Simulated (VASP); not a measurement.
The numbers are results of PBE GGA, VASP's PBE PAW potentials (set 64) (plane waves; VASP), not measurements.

The input files of a VASP run:

**INCAR**
```
LASPH  =  .True.
SIGMA  =  0.05
LMAXMIX  =  4   ! l cut-off of mixed one-centre charges
LREAL  =  .False.   ! projection in real space or not
LWAVE  =  .False.
ISIF  =  2   ! forces and stress, cell fixed
LCHARG  =  .False.
EDIFF  =  1E-6
PREC  =  Accurate
GGA  =  PE
ALGO  =  Normal   ! blocked Davidson
ISMEAR  =  0
ENCUT  =  400
SYSTEM  =  PbTe
NELM  =  100   ! most electronic steps
```

File KPOINTS:
```
Regular mesh
0
Gamma
1 1 1
```

POSCAR:
```
PbTe
1
    0.0000000000     3.2946000000     3.2946000000
    3.2946000000     0.0000000000     3.2946000000
    3.2946000000     3.2946000000     0.0000000000
Te Pb
1 1
Direct
  0.5000000000   0.5000000000   0.5000000000
  0.0000000000   0.0000000000   0.0000000000
```

POTCAR, in this order: Te Pb_d (PBE.64 set). Program: vasp_std.

Output of the run:

File OSZICAR:
```
       N       E                     dE             d eps       ncg     rms          rms(c)
DAV:   1     0.168459438677E+03    0.16846E+03   -0.79477E+03    28   0.114E+03
DAV:   2     0.821506373791E+01   -0.16024E+03   -0.15710E+03    28   0.312E+02
DAV:   3    -0.289876514082E+01   -0.11114E+02   -0.11096E+02    40   0.929E+01
DAV:   4    -0.310973820492E+01   -0.21097E+00   -0.21096E+00    28   0.185E+01
DAV:   5    -0.312292448821E+01   -0.13186E-01   -0.13186E-01    48   0.356E+00    0.867E+00
DAV:   6    -0.236998530515E+01    0.75294E+00   -0.25788E+00    34   0.810E+00    0.733E+00
DAV:   7    -0.243139433655E+01   -0.61409E-01   -0.39822E-01    28   0.305E+00    0.243E+00
DAV:   8    -0.245758403640E+01   -0.26190E-01   -0.18578E-02    28   0.124E+00    0.165E+00
DAV:   9    -0.248837135055E+01   -0.30787E-01   -0.23166E-02    28   0.147E+00    0.218E-01
DAV:  10    -0.248837250755E+01   -0.11570E-05   -0.38355E-04    42   0.250E-01    0.133E-01
DAV:  11    -0.248846945909E+01   -0.96952E-04   -0.11618E-04    34   0.179E-01    0.558E-02
DAV:  12    -0.248848633853E+01   -0.16879E-04   -0.33583E-05    28   0.850E-02    0.125E-02
DAV:  13    -0.248848774311E+01   -0.14046E-05   -0.27643E-06    28   0.157E-02    0.271E-03
DAV:  14    -0.248848801377E+01   -0.27065E-06   -0.69383E-08    14   0.206E-03
   1 F= -.24884880E+01 E0= -.24884880E+01  d E =-.848521E-13
```

File OUTCAR:
```
------------------------ aborting loop because EDIFF is reached ----------------------------------------
  FORCE on cell =-STRESS in cart. coord.  units (eV):
  Direction    XX          YY          ZZ          XY          YZ          ZX
  --------------------------------------------------------------------------------------
  Total        8.8796123      8.8796123      8.8796123      0.0000000      0.0000000      0.0000000
  in kB      198.9145296    198.9145296    198.9145296      0.0000000      0.0000000      0.0000000
  external PRESSURE =     198.9145296 kB  Pullay stress =       0.0000000 kB
  volume of cell :       71.52
      direct lattice vectors                 reciprocal lattice vectors
     0.000000000  3.294600000  3.294600000    -0.151763492  0.151763492  0.151763492
     3.294600000  0.000000000  3.294600000     0.151763492 -0.151763492  0.151763492
     3.294600000  3.294600000  0.000000000     0.151763492  0.151763492 -0.151763492
  FREE ENERGIE OF THE ION-ELECTRON SYSTEM (eV)
  ---------------------------------------------------
  free  energy   TOTEN  =        -2.4884880138 eV

  energy  without entropy=       -2.4884880138  energy(sigma->0) =       -2.48848801
```
(Selected blocks of OUTCAR.)

The compound is PbTe in the rock salt structure. The cell was not relaxed at this level. The k-mesh is coarse (spacing up to 1.65 per Å, 2π included), with Γ as its only point, which is far too few for a two-atom cell. The total energy and the pressure of 199 kB are therefore artefacts of the mesh, not properties of PbTe at this level.
